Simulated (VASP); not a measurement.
VASP runs on Sr3Ru (space group I4/mmm) share one base input (PBE GGA, plane waves, VASP's PBE PAW potentials (set 64)) and change the settings named in each case.

INCAR:
```
ALGO  =  Normal
EDIFF  =  1E-6
ENCUT  =  300
GGA  =  PE
ISIF  =  2
ISMEAR  =  -1
LASPH  =  .TRUE.
LCHARG  =  .FALSE.
LMAXMIX  =  4
LREAL  =  .FALSE.
LWAVE  =  .FALSE.
NELM  =  100
PREC  =  Accurate
SIGMA  =  0.05
SYSTEM  =  Sr3Ru
```

File KPOINTS:
```
kpoints
0
G
4 4 4
```

**POSCAR**
```
Sr3Ru
6.896650
 -0.3790080691   0.3790080691   0.8442190049
  0.3790080691  -0.3790080691   0.8442190049
  0.3790080691   0.3790080691  -0.8442190049
Sr Ru
3 1
direct
  0.5000000000   0.5000000000   0.0000000000
  0.7500000000   0.2500000000   0.5000000000
  0.2500000000   0.7500000000   0.5000000000
  0.0000000000   0.0000000000   0.0000000000
```

POTCAR, in this order: Sr_sv Ru_pv (PBE.64 set). Program: vasp_std.

| change | E(σ→0) (eV/atom) | pressure (GPa) | −TS (eV) |
|---|---|---|---|
| base run | -2.8435 | -3.41 | -0.0366 |
| GGA removed, POTCAR Sr_sv Ru_pv (LDA.64 set) | -3.2580 | ? | -0.0363 |
| GGA_COMPAT = .FALSE., LNONCOLLINEAR = .TRUE., LSORBIT = .TRUE., MAGMOM = 0.0 0.0 0.0 0.0 0.0 0.0 0.0 0.0 0.0 0.0 0.0 0.0, program vasp_ncl | -2.9502 | -3.35 | -0.0374 |
| KPOINTS 2×2×2 Γ-centred mesh | -2.8169 | -3.02 | -0.0872 |

Question: One entry is withheld; supply it.

Answer: 
- GGA removed, POTCAR Sr_sv Ru_pv (LDA.64 set), pressure (GPa): -5.77

Energies of different potentials or functionals have different zeros.  At 300 eV the pressure can carry a Pulay error. The 4×4×4 mesh is not shown to be converged: pressure and −TS move far more between the two meshes than with spin–orbit coupling, so such small shifts should not be read as physical. No run started with a magnetic moment.

Left out are runs that ran out of time, are held back, or changed the cell or the kind of run, fixed moments of cells without a moment, rows past the twelfth, gaps on odd meshes, pressures of charged cells and columns that move by less than the noise.

The structure was generated: Sr3Ru was put into an ordered model structure, which need not be its known phase. The cell was not relaxed at this level.
